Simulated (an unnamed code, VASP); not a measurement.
**One calculation of MgIBr, two programs**

```
Mg Br I
1.0
     3.99242    0.00000    0.00000
    -1.99621    3.45753    0.00000
     0.00000    0.00000   32.00000
Mg Br I
1 1 1
Direct
  0.00000 0.00000 0.50299
  0.33333 0.66667 0.54832
  0.66667 0.33333 0.44869
```

The cell was built by a generator and needn't be a form met in nature.

Alike in both runs: functional PBE; dispersion D3(BJ); k mesh 9 × 9 × 1; occupations gaussian, width 0.02 eV; no spin polarisation.

The unnamed code relaxed the structure, and its values are those at the end. VASP's run is a single point on that final structure, the one shown.

|  | VASP | unnamed code |
| --- | --- | --- |
| version | VASP 6.6.1 | unnamed code |
| potentials or method | VASP PAW PBE potentials, release 64 (Mg, Br, I) | scalar-relativistic, plane waves, PAW |
| plane-wave cutoff (eV) | 520 | 420 |
| valence electrons in the cell | 16 | 34 |

```csv
,VASP,unnamed code,unnamed code less VASP
gap on the k mesh at the Fermi level (eV),3.55,3.57,+0.015
least direct gap on the mesh (eV),3.55,3.57,+0.015
rms of the force components (eV/Å),0.005,0.000,-0.0048
```

With one functional, cell and mesh, what is left measures potentials, basis and numerics. The two sets of potentials don't hold the same shells in valence.

Caveats: spin-orbit coupling is left out, which moves the levels of the heavy elements.
